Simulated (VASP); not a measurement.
# H4IN (P4/mmm) in VASP: a series of runs, part 2 of 2

VASP 6.6.1. The steps go on from the part before.

## (3) Relaxation of cell and atoms, PBEsol

This run uses another cell than the first one, of 10.54 Å³/atom, 0.682 times its volume.

File INCAR:

```
ALGO = Normal
EDIFF = 1E-6
EDIFFG = -0.04
ENCUT = 600
GGA = PS
IBRION = 2
ISIF = 3
ISMEAR = 0
LASPH = T
LCHARG = F
LREAL = F
LWAVE = F
NELM = 60
NSW = 90
PREC = Accurate
SIGMA = 0.1
```

File KPOINTS:

```
k-points
0
Gamma
  6 6 4
```

File POSCAR:

```
H4IN
1.0
    3.1793362328      0.0000000000      0.0000000000
    0.0000000000      3.1793362328      0.0000000000
    0.0000000000      0.0000000000      6.2590326247
H I N
4 1 1
Direct
    0.5000000000      0.0000000000      0.0000000000
    0.0000000000      0.5000000000      0.0000000000
    0.0000000000      0.0000000000      0.1625150583
    0.0000000000      0.0000000000      0.8374849417
    0.5000000000      0.5000000000      0.5000000000
    0.0000000000      0.0000000000      0.0000000000
```

Potentials or basis: VASP PAW PBE potentials, release 64 (H, I, N).

Command:

```sh
$ cat potpaw_PBE.64/H/POTCAR potpaw_PBE.64/I/POTCAR potpaw_PBE.64/N/POTCAR > POTCAR
$ mpirun -np 1 vasp_std > vasp.out
```

Wall time 2.5 min (1 thread of Intel Xeon Platinum 8259CL at 2.50GHz (Skylake/Cascade Lake), shared host); peak memory 0.22 GiB.

The run converged. Its results:

```
Free energy                            : -21.2265 eV
Relaxed volume                         : 10.21 Å³/atom
Relaxed cell                           : a = 3.173 Å, b = 3.173 Å, c = 6.081 Å, α = 90.00°, β = 90.00°, γ = 90.00°
Space group after relaxing (to 0.05 Å) : P4/mmm (No. 123)
Energy gained by relaxing              : 1.5 meV/atom
Ionic steps                            : 9
Pressure after relaxing                : -0.1 GPa
Largest force after relaxing           : 0.004 eV/Å
Band gap on the k mesh                 : none (metal or under the smearing width)
```

Forces on the atoms (eV/Å):
```
H    0.000  0.000  0.000
H    0.000  0.000  0.000
H    0.000  0.000 -0.004
H    0.000  0.000  0.004
I    0.000  0.000  0.000
N    0.000  0.000  0.000
```

The path:
| step | energy change (eV) | largest force (eV/Å) | pressure (GPa) | volume (Å³) |
| --- | --- | --- | --- | --- |
| 1 | 0.0000 | 0.2639 | -0.15 | 63.27 |
| 2 | 0.0001 | 0.2480 | -0.98 | 63.18 |
| 3 | -0.0018 | 0.0057 | -0.59 | 63.22 |
| 4 | -0.0031 | 0.0101 | -0.39 | 62.89 |
| 5 | -0.0051 | 0.0291 | 0.23 | 61.89 |
| 6 | -0.0066 | 0.0498 | 0.20 | 61.74 |
| 7 | -0.0087 | 0.1189 | 0.14 | 61.28 |
| 8 | -0.0089 | 0.0789 | -0.31 | 61.21 |
| 9 | -0.0091 | 0.0039 | -0.13 | 61.24 |

Final structure:
```
H I N
1.0
     3.17347    0.00000    0.00000
     0.00000    3.17347    0.00000
     0.00000    0.00000    6.08077
H I N
4 1 1
Direct
  0.50000 0.00000 0.00000
  0.00000 0.50000 0.00000
  0.00000 0.00000 0.16873
  0.00000 0.00000 0.83127
  0.50000 0.50000 0.50000
  0.00000 0.00000 0.00000
```

Levels at points of the mesh, in eV from the Fermi level:
```
           k point  band 4  band 5  band 6  band 7  band 8  band 9  band 10  band 11  band 12
(0.00, 0.00, 0.00)   -4.25   -3.82   -3.82   -1.43    0.00    0.00     0.03     2.28     6.16
(0.50, 0.00, 0.00)   -8.42   -6.65   -3.55   -3.42   -0.04    1.13     3.43     4.26     5.29
(0.50, 0.50, 0.00)   -8.02   -8.02   -5.05   -5.05   -1.85    0.94     4.09     4.32     4.32
(0.00, 0.00, 0.50)   -4.98   -3.80   -3.80   -1.15   -0.05   -0.05     0.05     4.66     5.10
(0.50, 0.00, 0.50)   -8.60   -6.34   -3.54   -2.92   -0.05    1.13     1.38     4.84     6.21
(0.50, 0.50, 0.50)   -7.97   -7.97   -5.19   -5.19   -2.04    2.09     3.46     5.41     5.43
```

Caveat: the PAW data sets were made with another functional, which shifts forces and pressure a little. Spin-orbit coupling is left out, which matters for the levels of I.

## (4) Single point, PBEsol

This run uses another cell than the first one, of 10.15 Å³/atom, 0.657 times its volume.

File INCAR:

```
PREC     = Accurate       # precision mode
ENCUT    = 520            # plane-wave cutoff, eV
EDIFF    = 1E-7           # SCF threshold, eV
ISMEAR   = 0              # smearing method
SIGMA    = 0.1            # smearing width, eV
LREAL    = F              # projectors in reciprocal space
LASPH    = T              # aspherical terms in the spheres
NELM     = 60             # most SCF steps
ALGO     = Normal         # electronic algorithm
ISIF     = 2              # what is computed and relaxed
LWAVE    = F              # write WAVECAR
LCHARG   = F              # write CHGCAR
GGA      = PS             # functional
NBANDS   = 17             # bands
```

File KPOINTS:

```
regular mesh
0
Gamma
  12 12 6
```

File POSCAR:

```
H4IN
1.0
    3.1839476857      0.0000000000      0.0000000000
    0.0000000000      3.1839476857      0.0000000000
    0.0000000000      0.0000000000      6.0054344887
H I N
4 1 1
Direct
    0.5000000000      0.0000000000      0.0000000000
    0.0000000000      0.5000000000      0.0000000000
    0.0000000000      0.0000000000      0.1716028128
    0.0000000000      0.0000000000      0.8283971872
    0.5000000000      0.5000000000      0.5000000000
    0.0000000000      0.0000000000      0.0000000000
```

Command:

```sh
$ cat potpaw_PBE.64/H/POTCAR potpaw_PBE.64/I/POTCAR potpaw_PBE.64/N/POTCAR > POTCAR
$ mpirun -np 1 vasp_std > vasp.out
```

It took 81 s on 1 thread of Intel Xeon Platinum 8259CL at 2.50GHz (Skylake/Cascade Lake), shared host; peak memory 0.25 GiB.

The run converged. Its results:

```yaml
Free_energy: -21.0278 eV
Pressure: -0.1 GPa
Largest_force: 0.007 eV/Å
Band_gap_on_the_k_mesh: none (metal or under the smearing width)
```

Forces in eV/Å, atoms in the order of the input:
```
H    0.000  0.000  0.000
H    0.000  0.000  0.000
H    0.000  0.000 -0.007
H    0.000  0.000  0.007
I    0.000  0.000  0.000
N    0.000  0.000  0.000
```

Levels at points of the mesh, in eV from the Fermi level:
```csv
k point,band 4,band 5,band 6,band 7,band 8,band 9,band 10,band 11,band 12,band 13
"(0.00, 0.00, 0.00)",-4.21,-4.05,-4.05,-1.74,-0.33,0.00,0.00,2.22,6.18,6.77
"(0.50, 0.00, 0.00)",-8.64,-6.60,-3.78,-3.45,-0.39,1.10,3.44,4.19,5.05,8.10
"(0.50, 0.50, 0.00)",-8.26,-8.26,-4.98,-4.98,-1.88,0.83,3.83,4.20,4.20,6.51
"(0.00, 0.00, 0.50)",-4.99,-4.03,-4.03,-1.44,-0.32,-0.06,-0.06,4.71,5.05,5.87
"(0.50, 0.00, 0.50)",-8.84,-6.25,-3.78,-2.91,-0.41,1.11,1.28,4.79,5.92,8.04
"(0.50, 0.50, 0.50)",-8.21,-8.21,-5.14,-5.14,-2.10,2.09,3.29,5.25,5.30,5.30
```

Caveat: the PAW data sets were made with another functional, which shifts forces and pressure a little. The run has no spin-orbit coupling, so splittings on I are missing.

## (5) The runs side by side

```tsv
task	cell	k mesh	cutoff (eV)	mesh quality	gap on the mesh (eV)	pressure (GPa)	relaxed volume (Å³/atom)	largest force (eV/Å)
relaxation of cell and atoms	relaxed	4 × 4 × 4	600	coarse	none	0.2	10.39	0.03
relaxation of cell and atoms	relaxed	6 × 6 × 4	600	not flagged	none	-0.1	10.21	-
single point	P4/mmm, 10.15 Å³/atom	12 × 12 × 6	520	not flagged	none	-0.1	-	0.01
```

Alike in all rows: level PBEsol; potentials or basis VASP PAW PBE potentials, release 64 (H, I, N); no spin polarisation; smearing gaussian 0.1 eV.

Caveats: some runs use coarse meshes; the PAW data sets were made with another functional, which shifts forces and pressure a little; the volume moved by over 15 % at a fixed basis, so the end points are rough (some runs).

Absolute energies hang on the potentials; compare differences alone.
